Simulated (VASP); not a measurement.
These are PBE GGA + U (Dudarev), VASP's PBE PAW potentials (set 64) (plane waves; VASP 6.6.1) values and carry that method's errors.

Input for VASP

POSCAR:
```
TiC
1
    0.0000000000     2.2083000000     2.2083000000
    2.2083000000     0.0000000000     2.2083000000
    2.2083000000     2.2083000000     0.0000000000
Ti C
1 1
Direct
  0.0000000000   0.0000000000   0.0000000000
  0.5000000000   0.5000000000   0.5000000000
```

**INCAR**
```
ALGO=Normal
EDIFF=1E-6
ENCUT=520
GGA=PE
ISIF=2
ISMEAR=1
LASPH=.True.
LCHARG=.False.
LDAU=.True.
LDAUJ=0 0
LDAUL=2 -1
LDAUPRINT=1
LDAUTYPE=2
LDAUU=5.0 0
LMAXMIX=4
LORBIT=10
LREAL=.False.
LWAVE=.False.
NELM=100
PREC=Accurate
SIGMA=0.1
SYSTEM=TiC
```

### KPOINTS
```
Automatic mesh
0
Gamma
13 13 13
0 0 0
```

POTCAR, in this order: Ti_sv C (PBE.64 set). Program: vasp_std.

Problem. What will the output report for the number of irreducible k-points (NKPTS), number of bands (NBANDS), largest plane-wave count, number of space-group operations, FFT grid (NGX, NGY, NGZ)?

Solution. 
| Quantity | Result |
|---|---|
| number of irreducible k-points (NKPTS) | 84 |
| number of bands (NBANDS) | 12 |
| largest plane-wave count | 589 |
| number of space-group operations | 48 |
| FFT grid (NGX, NGY, NGZ) | 24 × 24 × 24 |

The compound is TiC in the rock salt structure. The cell was not relaxed at this level. The run is one of a series of settings (LDAU = .TRUE., LDAUJ = 0 0, LDAUL = 2 -1, LDAUTYPE = 2, LDAUU = 5.0 0 against the base run), some of them coarse on purpose.
